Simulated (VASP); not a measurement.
Given:

```
Bi
1.0
    4.07587    -2.29304     0.00000
    4.07587     2.29304     0.00000
    2.86030     0.00000     3.62835
Bi
2
Cartesian
  2.57682   0.00000   0.84903
  8.48232   0.00000   2.77932
```

Level of theory: PBE GGA, VASP's PBE PAW potentials (set 64) (plane waves; VASP). Numerical set-up: 520 eV cut-off, 9×9×9 Γ-centred mesh, first-order Methfessel-Paxton smearing of 0.10 eV, potentials Bi_d.

Q: Which forces act on the atoms, in eV/Å?

A: 
```
atom      Fx     Fy      Fz
----  ------  -----  ------
Bi1    0.660  0.000   0.021
Bi2   -0.660  0.000  -0.021
```

Q: Give the stress tensor in GPa (positive for a compressed cell).

A: 
```
 5.43   0.00  -1.38
 0.00   3.14   0.00
-1.38   0.00   5.07
```
The pressure is its mean diagonal, 4.55 GPa.

The compound is Bi in the a7 structure. The cell was not relaxed at this level. The run is one of a series of settings (ENCUT = 520 against the base run), some of them coarse on purpose.
